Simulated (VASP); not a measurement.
# SrBe (Pm-3m) in VASP: a series of runs

SrBe is run at these levels: PBEsol; tasks: single point.

All numbers are computed with VASP 6.6.1; they aren't measurements. Logs are shortened: lines on timing, memory, paths and dates and some standing lists are left out, and cuts for length are marked.

## Step 1: The cell of the first run

Symmetry: Pm-3m, No. 221, cubic system. Conventional cell: a = 3.676 Å, b = 3.676 Å, c = 3.676 Å, α = 90.00°, β = 90.00°, γ = 90.00°. Sr (site symmetry m-3m) has 8 Be at 3.18 Å and 6 Sr at 3.68 Å within 4.2 Å. Be (site symmetry m-3m) has 8 Sr at 3.18 Å and 6 Be at 3.68 Å within 4.2 Å.

## Step 2: Single point, PBEsol

Contents of INCAR:

```
SYSTEM = SrBe
PREC = Accurate
ENCUT = 520
EDIFF = 1E-6
ISMEAR = 0
SIGMA = 0.05
LREAL = .False.
LASPH = .True.
NELM = 60
ALGO = Normal
ISIF = 2
LWAVE = .False.
LCHARG = .False.
GGA = PS
NBANDS = 13
```

Contents of KPOINTS:

```
Automatic mesh
0
Gamma
  11 11 11
  0 0 0
```

Contents of POSCAR:

```
SrBe
1.0
    3.6764832878      0.0000000000      0.0000000000
    0.0000000000      3.6764832878      0.0000000000
    0.0000000000      0.0000000000      3.6764832878
Sr Be
1 1
Direct
    0.0000000000      0.0000000000      0.0000000000
    0.5000000000      0.5000000000      0.5000000000
```

Potentials or basis: VASP PAW PBE potentials, release 64 (Sr_sv, Be).

Launch:

```sh
$ cat potpaw_PBE.64/Sr_sv/POTCAR potpaw_PBE.64/Be/POTCAR > POTCAR
$ mpirun -np 1 vasp_std > vasp.out
```

OUTCAR:

```text
SYSTEM = SrBe
   PREC = Accurate
   ENCUT = 520
   EDIFF = 1E-6
   ISMEAR = 0
   LREAL = .False.
   LASPH = .True.
   NELM = 60
   ISIF = 2
   GGA = PS

 ion  position               nearest neighbor table
   1  0.000  0.000  0.000-   2 3.18   2 3.18   2 3.18   2 3.18   2 3.18   2 3.18   2 3.18   2 3.18

   2  0.500  0.500  0.500-   1 3.18   1 3.18   1 3.18   1 3.18   1 3.18   1 3.18   1 3.18   1 3.18

  LATTYP: Found a simple cubic cell.
 ALAT       =     3.6764832878

  Lattice vectors:

 A1 = (   3.6764832878,   0.0000000000,   0.0000000000)
 A2 = (   0.0000000000,   3.6764832878,   0.0000000000)
 A3 = (   0.0000000000,   0.0000000000,   3.6764832878)

Analysis of symmetry for initial positions (statically):
=====================================================================
 Subroutine PRICEL returns:
 Original cell was already a primitive cell.

 Routine SETGRP: Setting up the symmetry group for a
 simple cubic supercell.

 Subroutine GETGRP returns: Found 48 space group operations
 (whereof 48 operations were pure point group operations)
 out of a pool of 48 trial point group operations.

The static configuration has the point symmetry O_h .

Analysis of symmetry for dynamics (positions and initial velocities):
=====================================================================
 Subroutine PRICEL returns:
 Original cell was already a primitive cell.

 Routine SETGRP: Setting up the symmetry group for a
 simple cubic supercell.

 Subroutine GETGRP returns: Found 48 space group operations
 (whereof 48 operations were pure point group operations)
 out of a pool of 48 trial point group operations.

The dynamic configuration has the point symmetry O_h .

 Subroutine INISYM returns: Found 48 space group operations
 (whereof 48 operations are pure point group operations),
 and found     1 'primitive' translations

----------------------------------------------------------------------------------------

                                     Primitive cell

  volume of cell :      49.6933

  direct lattice vectors                    reciprocal lattice vectors
     3.676483288  0.000000000  0.000000000     0.271999060  0.000000000  0.000000000
     0.000000000  3.676483288  0.000000000     0.000000000  0.271999060  0.000000000
     0.000000000  0.000000000  3.676483288     0.000000000  0.000000000  0.271999060

  length of vectors
     3.676483288  3.676483288  3.676483288     0.271999060  0.271999060  0.271999060

  position of ions in fractional coordinates (direct lattice)
     0.000000000  0.000000000  0.000000000
     0.500000000  0.500000000  0.500000000

  ion indices of the primitive-cell ions
   primitive index   ion index
                 1           1
                 2           2

----------------------------------------------------------------------------------------

 KPOINTS: Automatic mesh

Automatic generation of k-mesh.
 Grid dimensions read from file:
 generate k-points for:   11   11   11

 Generating k-lattice:

  Cartesian coordinates                     Fractional coordinates (reciprocal lattice)
     0.024727187  0.000000000  0.000000000     0.090909091  0.000000000  0.000000000
     0.000000000  0.024727187  0.000000000     0.000000000  0.090909091  0.000000000
     0.000000000  0.000000000  0.024727187     0.000000000  0.000000000  0.090909091

  Length of vectors
     0.024727187  0.024727187  0.024727187

  Shift w.r.t. Gamma in fractional coordinates (k-lattice)
     0.000000000  0.000000000  0.000000000

 Subroutine IBZKPT returns following result:
 ===========================================

 Found     56 irreducible k-points:

 Following reciprocal coordinates:
            Coordinates               Weight
  0.000000  0.000000  0.000000      1.000000
  0.090909  0.000000  0.000000      6.000000
  0.181818  0.000000  0.000000      6.000000
  0.272727  0.000000  0.000000      6.000000
  0.363636  0.000000  0.000000      6.000000
  0.454545  0.000000  0.000000      6.000000
[... 16 lines left out ...]
  0.181818  0.090909  0.090909     24.000000
  0.272727  0.090909  0.090909     24.000000
 [... further k-points ...]
   k-points           NKPTS =     56   k-points in BZ     NKDIM =     56   number of bands    NBANDS=     13
   number of dos      NEDOS =    301   number of ions     NIONS =      2
   total plane-waves  NPLWV =  21952
   dimension x,y,z NGX =    28 NGY =   28 NGZ =   28
   dimension x,y,z NGXF=    56 NGYF=   56 NGZF=   56
   ions per type =               1   1
   NGX,Y,Z   is equivalent  to a cutoff of  12.66, 12.66, 12.66 a.u.
   NGXF,Y,Z  is equivalent  to a cutoff of  25.32, 25.32, 25.32 a.u.
 SYSTEM =  SrBe
   PREC   = accura    normal or accurate (medium, high low for compatibility)
   ISTART =      0    job   : 0-new  1-cont  2-samecut
   ICHARG =      2    charge: 1-file 2-atom 10-const
   ISPIN  =      1    spin polarized calculation?
   LNONCOLLINEAR =      F non collinear calculations
   LSORBIT =      F    spin-orbit coupling
   LASPH  =      T    aspherical Exc in radial PAW
   ENCUT  =  520.0 eV  38.22 Ry    6.18 a.u.   6.84  6.84  6.84*2*pi/ulx,y,z
   NELM   =     60;   NELMIN=  2; NELMDL= -5     # of ELM steps
   EDIFF  = 0.1E-05   stopping-criterion for ELM
   LREAL  =      F    real-space projection
   EDIFFG = 0.1E-04   stopping-criterion for IOM
   NSW    =      0    number of steps for IOM
   IBRION =     -1    ionic relax: 0-MD 1-quasi-New 2-CG
   NFREE  =      0    steps in history (QN), initial steepest desc. (CG)
   ISIF   =      2    stress and relaxation
   ISYM   =      2    0-nonsym 1-usesym 2-fastsym
   POTIM  = 0.5000    time-step for ionic-motion
   TEBEG  =    0.0;   TEEND  =   0.0 temperature during run
   PSTRESS=    0.0 pullay stress
   NELECT =      12.0000    total number of electrons
   NUPDOWN=      -1.0000    fix difference up-down
   EMIN   =  10.00;   EMAX   =-10.00  energy-range for DOS
   EFERMI =   0.00;   METHOD = LEGACY
   ISMEAR =     0;   SIGMA  =   0.05  broadening in eV -4-tet -1-fermi 0-gaus
   EFERMI_NEDOS =   21; number of points for ismear=-14 and -15
   IALGO  =     38    algorithm
   IMIX   =      4    mixing-type and parameters
     AMIX     =   0.40;   BMIX     =  1.00
     AMIX_MAG =   1.60;   BMIX_MAG =  1.00
  volume/ion in A,a.u.               =      24.85       167.67
  Fermi-wavevector in a.u.,A,eV,Ry     =   1.019458  1.926496 14.140460  1.039295
  Thomas-Fermi vector in A             =   2.152973
   LORBIT       =      0    0 simple, 1 ext, 2 COOP (PROOUT), +10 PAW based schemes
   GGA     = PS    functional components
   LHFCALC =     F    Hartree Fock is set to
   AEXX    =    0.0000 exact exchange contribution
   IVDW    =     0    specifies the selected vdW correction
   LEPSILON=     F    determine dielectric tensor
   LRPA    =     F    only Hartree local field effects (RPA)
 non-spin polarized calculation
 Gauss-broadening in eV      SIGMA  =   0.05
  energy-cutoff  :      520.00
  volume of cell :       49.69
 maximum number of plane-waves:      1357
 NGX is ok and might be reduce to    28
   NGX = 13   NGY = 13   NGZ = 13

 number of electron      12.0000000 magnetization

 Free energy of the ion-electron system (eV)
  ---------------------------------------------------
  ext. energy  EPLUGINS =         0.00000000
  ---------------------------------------------------
  free energy    TOTEN  =        -4.74430001 eV

  energy without entropy =       -4.74099894  energy(sigma->0) =       -4.74264948

 E-fermi :   2.5123     XC(G=0):  -8.9184

 val. band max:        2.5065908442   @ k =   0.2727   0.1818   0.0000
 cond. band min:       2.5200689367   @ k =   0.3636   0.3636   0.1818
 fundamental gap:      0.0134780925
 Fermi energy:         2.5123274581

 k-point     1 :       0.0000    0.0000    0.0000
  band No.  band energies     occupation
      1     -32.4782      2.00000
      2     -14.3572      2.00000
      3     -14.3572      2.00000
      4     -14.3572      2.00000
      5      -2.7285      2.00000
      6       3.8163      0.00000
      7       3.8163      0.00000
      8       6.1478      0.00000
      9       6.1478      0.00000
     10       6.1478      0.00000
     11       8.9539      0.00000
     12       8.9539      0.00000
     13       8.9539      0.00000

 k-point     2 :       0.0909    0.0000    0.0000
  band No.  band energies     occupation
      1     -32.4754      2.00000
      2     -14.3994      2.00000
      3     -14.3533      2.00000
      4     -14.3533      2.00000
      5      -2.6146      2.00000
      6       3.6633      0.00000
      7       3.8759      0.00000
      8       5.9924      0.00000
      9       5.9924      0.00000
     10       6.2086      0.00000
     11       8.9830      0.00000
     12       9.1150      0.00000
     13       9.1150      0.00000

 k-point     3 :       0.1818    0.0000    0.0000
  band No.  band energies     occupation
      1     -32.4678      2.00000
      2     -14.5104      2.00000
      3     -14.3428      2.00000
      4     -14.3428      2.00000
      5      -2.2867      2.00000
      6       3.1481      0.00000
      7       4.0465      0.00000
      8       5.6320      0.00000
      9       5.6320      0.00000
     10       6.5832      0.00000
     11       9.0632      0.00000
     12       9.5238      0.00000
     13       9.5238      0.00000

 k-point     4 :       0.2727    0.0000    0.0000
  band No.  band energies     occupation
      1     -32.4579      2.00000
      2     -14.6511      2.00000
      3     -14.3290      2.00000
      4     -14.3290      2.00000
      5      -1.7779      2.00000
      6       2.3438      2.00000
      7       4.2993      0.00000
      8       5.2376      0.00000
      9       5.2376      0.00000
     10       7.4064      0.00000
     11       9.1733      0.00000
     12      10.0797      0.00000
     13      10.0797      0.00000

 k-point     5 :       0.3636    0.0000    0.0000
  band No.  band energies     occupation
      1     -32.4488      2.00000
      2     -14.7761      2.00000
      3     -14.3162      2.00000
      4     -14.3162      2.00000
      5      -1.1251      2.00000
      6       1.4280      2.00000
      7       4.5731      0.00000
      8       4.9239      0.00000
      9       4.9239      0.00000
     10       8.5743      0.00000
     11       9.2801      0.00000
     12      10.4669      0.00000
     13      10.7234      0.00000
[... 257 lines left out ...]
 k-point    22 :       0.0909    0.0909    0.0909
  band No.  band energies     occupation
      1     -32.4698      2.00000
      2     -14.3982      2.00000
      3     -14.3876      2.00000
      4     -14.3876      2.00000
      5      -2.3928      2.00000
      6       3.7062      0.00000
      7       3.7062      0.00000
      8       5.2757      0.00000
      9       6.2749      0.00000
     10       6.2749      0.00000
     11       8.9580      0.00000
     12       8.9580      0.00000
     13       9.6941      0.00000

 k-point    23 :       0.1818    0.0909    0.0909
  band No.  band energies     occupation
      1     -32.4623      2.00000
      2     -14.5014      2.00000
      3     -14.3829      2.00000
      4     -14.3766      2.00000
      5      -2.0772      2.00000
      6       3.2510      0.00000
      7       3.8335      0.00000
      8       5.0280      0.00000
      9       5.8308      0.00000
     10       6.7955      0.00000
     11       8.6640      0.00000
     12       9.4694      0.00000
     13      10.0080      0.00000

 k-point    24 :       0.2727    0.0909    0.0909
  band No.  band energies     occupation
      1     -32.4524      2.00000
      2     -14.6403      2.00000
      3     -14.3685      2.00000
      4     -14.3622      2.00000
      5      -1.5898      2.00000
      6       2.4449      1.94367
      7       4.0067      0.00000
      8       4.9924      0.00000
      9       5.3933      0.00000
     10       7.5312      0.00000
     11       8.5512      0.00000
     12      10.1033      0.00000
     13      10.2790      0.00000

 [... further k-points ...]

------------------------ aborting loop because EDIFF is reached ----------------------------------------

  FORCE on cell =-STRESS in cart. coord.  units (eV):
  Direction    XX          YY          ZZ          XY          YZ          ZX
  --------------------------------------------------------------------------------------
  -------------------------------------------------------------------------------------
  Total        0.2192132      0.2192132      0.2192132     -0.0000000      0.0000000     -0.0000000
  in kB        7.0677215      7.0677215      7.0677215     -0.0000000      0.0000000     -0.0000000
  external PRESSURE =       7.0677215 kB  Pullay stress =       0.0000000 kB

 VOLUME and BASIS-vectors are now :
 -----------------------------------------------------------------------------
  energy-cutoff  :      520.00
  volume of cell :       49.69
      direct lattice vectors                 reciprocal lattice vectors
     3.676483288  0.000000000  0.000000000     0.271999060  0.000000000  0.000000000
     0.000000000  3.676483288  0.000000000     0.000000000  0.271999060  0.000000000
     0.000000000  0.000000000  3.676483288     0.000000000  0.000000000  0.271999060

 POSITION                                       TOTAL-FORCE (eV/Angst)
 -----------------------------------------------------------------------------------
      0.00000      0.00000      0.00000         0.000000      0.000000      0.000000
      1.83824      1.83824      1.83824         0.000000      0.000000      0.000000
 -----------------------------------------------------------------------------------
    total drift:                               -0.000000     -0.000000     -0.000000

  FREE ENERGIE OF THE ION-ELECTRON SYSTEM (eV)
  ---------------------------------------------------
  free  energy   TOTEN  =        -4.7443000074 eV

  energy  without entropy=       -4.7409989447  energy(sigma->0) =       -4.74264948
```

Run time: 13 s. Hardware: 1 thread of Intel Xeon Platinum 8488C (Sapphire Rapids), shared host; peak memory 0.18 GiB.

Results:

```yaml
Free_energy: -4.7443 eV
Pressure: 0.7 GPa
Band_gap_on_the_k_mesh: zero (bands 6 and 7 overlap by 2.34 eV)
```

Caveat: the PAW data sets were made with another functional, which shifts forces and pressure a little.

(Part 1 of 2 ends here.)
